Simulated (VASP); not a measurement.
Output of a VASP run:

File OSZICAR:
```
       N       E                     dE             d eps       ncg     rms          rms(c)
DAV:   1     0.105559896445E+03    0.10556E+03   -0.73595E+03   920   0.122E+03
DAV:   2     0.165841813860E+00   -0.10539E+03   -0.10346E+03   935   0.298E+02
DAV:   3    -0.696499070593E+01   -0.71308E+01   -0.69260E+01  1215   0.827E+01
DAV:   4    -0.714777883813E+01   -0.18279E+00   -0.18276E+00  1140   0.147E+01
DAV:   5    -0.715306609042E+01   -0.52873E-02   -0.52871E-02  1292   0.207E+00    0.530E+00
DAV:   6    -0.708196664572E+01    0.71099E-01   -0.15784E-01  1238   0.762E+00    0.318E+00
DAV:   7    -0.707696947419E+01    0.49972E-02   -0.48431E-02  1256   0.298E+00    0.803E-01
DAV:   8    -0.707627388700E+01    0.69559E-03   -0.61823E-03  1207   0.131E+00    0.140E-01
DAV:   9    -0.707631665975E+01   -0.42773E-04   -0.36893E-04  1100   0.278E-01    0.561E-02
DAV:  10    -0.707631986246E+01   -0.32027E-05   -0.21036E-05  1396   0.549E-02    0.446E-02
DAV:  11    -0.707631956338E+01    0.29909E-06   -0.89269E-06  1010   0.505E-02
   1 F= -.70763196E+01 E0= -.70763782E+01  d E =-.707632E+01
       N       E                     dE             d eps       ncg     rms          rms(c)
DAV:   1    -0.707741075622E+01   -0.10909E-02   -0.29117E-02  1165   0.337E+00    0.208E-01
DAV:   2    -0.707645205079E+01    0.95871E-03   -0.21004E-03  1130   0.103E+00    0.753E-02
DAV:   3    -0.707629337236E+01    0.15868E-03   -0.52809E-04  1200   0.454E-01    0.253E-02
DAV:   4    -0.707629170921E+01    0.16632E-05   -0.15389E-05  1000   0.354E-02    0.176E-02
DAV:   5    -0.707629170874E+01    0.46725E-09   -0.87399E-07   598   0.129E-02
   2 F= -.70762917E+01 E0= -.70763638E+01  d E =0.278546E-04
       N       E                     dE             d eps       ncg     rms          rms(c)
DAV:   1    -0.707685323702E+01   -0.56153E-03   -0.13869E-02  1175   0.234E+00    0.142E-01
DAV:   2    -0.707640659169E+01    0.44665E-03   -0.98218E-04  1130   0.697E-01    0.524E-02
DAV:   3    -0.707632922829E+01    0.77363E-04   -0.25177E-04  1205   0.314E-01    0.166E-02
DAV:   4    -0.707632650978E+01    0.27185E-05   -0.72303E-06   960   0.246E-02    0.117E-02
DAV:   5    -0.707632505946E+01    0.14503E-05   -0.39509E-07   500   0.836E-03    0.543E-03
DAV:   6    -0.707632422911E+01    0.83035E-06   -0.56408E-07   480   0.882E-03
   3 F= -.70763242E+01 E0= -.70763872E+01  d E =-.466573E-05
```

OUTCAR:
```
------------------------ aborting loop because EDIFF is reached ----------------------------------------
  FORCE on cell =-STRESS in cart. coord.  units (eV):
  Direction    XX          YY          ZZ          XY          YZ          ZX
  --------------------------------------------------------------------------------------
  Total        0.0051312      0.0051312      0.0051312      0.0000000      0.0000000     -0.0000000
  in kB        0.1405047      0.1405047      0.1405047      0.0000000      0.0000000     -0.0000000
  external PRESSURE =       0.1405047 kB  Pullay stress =       0.0000000 kB
  volume of cell :       58.51
      direct lattice vectors                 reciprocal lattice vectors
     0.000000000  3.081324634  3.081324634    -0.162267875  0.162267875  0.162267875
     3.081324634  0.000000000  3.081324634     0.162267875 -0.162267875  0.162267875
     3.081324634  3.081324634  0.000000000     0.162267875  0.162267875 -0.162267875
  FREE ENERGIE OF THE ION-ELECTRON SYSTEM (eV)
  ---------------------------------------------------
  free  energy   TOTEN  =        -7.0763242291 eV

  energy  without entropy=       -7.0765132326  energy(sigma->0) =       -7.07638723

 reached required accuracy - stopping structural energy minimisation
```
(Selected blocks of OUTCAR.)

File POSCAR:
```
InTe
1
   -0.0000000000     3.0821531440     3.0821531440
    3.0821531440     0.0000000000     3.0821531440
    3.0821531440     3.0821531440     0.0000000000
In Te
1 1
Direct
  0.0000000000   0.0000000000   0.0000000000
  0.5000000000   0.5000000000   0.5000000000
```

### Question
Write an INCAR and KPOINTS that could have produced this output.

### Answer
One answer among several that fit: the input of the run itself, PBEsol GGA, plane waves, VASP's PBE PAW potentials (set 64).

**KPOINTS**
```
Automatic mesh
0
Gamma
9 9 9
0 0 0
```

**INCAR**
```
SYSTEM = InTe
PREC = Accurate
ENCUT = 400
EDIFF = 1E-6
NELM = 100
ALGO = Normal
LREAL = .FALSE.
LASPH = .TRUE.
ISMEAR = 1
SIGMA = 0.1
GGA = PS
LMAXMIX = 4
LWAVE = .FALSE.
LCHARG = .FALSE.
IBRION = 2
ISIF = 3
NSW = 60
EDIFFG = -0.01
```

POTCAR, in this order: In_d Te (PBE.64 set). Program: vasp_std.

The structure comes from a computed database's InTe entry (Fm-3m); how it stands against other phases isn't given here. This run relaxes it. Symmetry was kept, so distortions that lower it aren't found. The start is the result of an earlier pass. The electron count is odd and the run is not spin-polarised, which forces a metal.
